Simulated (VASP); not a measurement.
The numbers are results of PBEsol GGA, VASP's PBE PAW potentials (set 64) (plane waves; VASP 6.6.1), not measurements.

VASP ran on this input.

File KPOINTS:
```
Automatic mesh
0
Gamma
10 10 6
0 0 0
```

**INCAR**
```
# general
SYSTEM   =  InN
PREC     =  Accurate
ENCUT    =  620   # plane-wave cut-off (eV)
LREAL    =  .False.
LASPH    =  .True.   # aspherical one-centre terms

# electronic loop
EDIFF    =  1E-6   # SCF stop (eV)
NELM     =  100   # most electronic steps
ALGO     =  Normal
LMAXMIX  =  4

# smearing
ISMEAR   =  1   # Methfessel-Paxton
SIGMA    =  0.1   # width (eV)

# functional
GGA      =  PS   # PBEsol

# ions
IBRION   =  2   # conjugate gradients
NSW      =  40   # most ionic steps
ISIF     =  3   # ions, shape and volume
EDIFFG   =  -0.02
PSTRESS  =  50

# output
LWAVE    =  .False.
LCHARG   =  .False.
```

POSCAR:
```
InN
1
    3.4986276310     0.0000000000     0.0000000000
   -1.7493138155     3.0299009251     0.0000000000
    0.0000000000     0.0000000000     5.6502286080
In N
2 2
Direct
  0.3333330000   0.6666670000   0.9980008777
  0.6666670000   0.3333330000   0.4980008777
  0.3333330000   0.6666670000   0.3769991223
  0.6666670000   0.3333330000   0.8769991223
```

POTCAR, in this order: In_d N (PBE.64 set). Program: vasp_std.

Unless said otherwise, spin-orbit coupling is left out, though it shifts the bands of the heavy elements here.

**Question.** What does the run give for the energy per atom (σ→0) and band gap (on the k-mesh)?

**Answer.** 
```yaml
energy per atom (σ→0): -5.783 eV/atom
band gap (on the k-mesh): none (metal, semimetal or under 0.01 eV)
```

### OSZICAR
```
...
DAV:   8    -0.231464530321E+02    0.42623E-01   -0.20235E-01  3986   0.534E+00    0.172E+00
DAV:   9    -0.231314462503E+02    0.15007E-01   -0.46879E-02  4026   0.352E+00    0.408E-01
DAV:  10    -0.231299792159E+02    0.14670E-02   -0.59152E-03  3984   0.116E+00    0.207E-01
DAV:  11    -0.231303211949E+02   -0.34198E-03   -0.55037E-03  4192   0.798E-01    0.153E-01
DAV:  12    -0.231300564253E+02    0.26477E-03   -0.14409E-03  3788   0.497E-01    0.313E-02
DAV:  13    -0.231300682515E+02   -0.11826E-04   -0.97955E-05  3524   0.900E-02    0.111E-02
DAV:  14    -0.231300681751E+02    0.76428E-07   -0.28369E-06  2912   0.205E-02
   1 F= -.21260886E+02 E0= -.21260968E+02  d E =-.212609E+02
```

The structure was generated: InN was put into the wurtzite type (P6_3mc), which is its known phase at ambient pressure. Real wurtzite InN is a semiconductor; semilocal functionals such as PBEsol close its small gap. It was relaxed first under an external pressure of 5 GPa. With PSTRESS set, F and E0 in the last line of OSZICAR include the pressure-volume term; the energy per atom above doesn't.
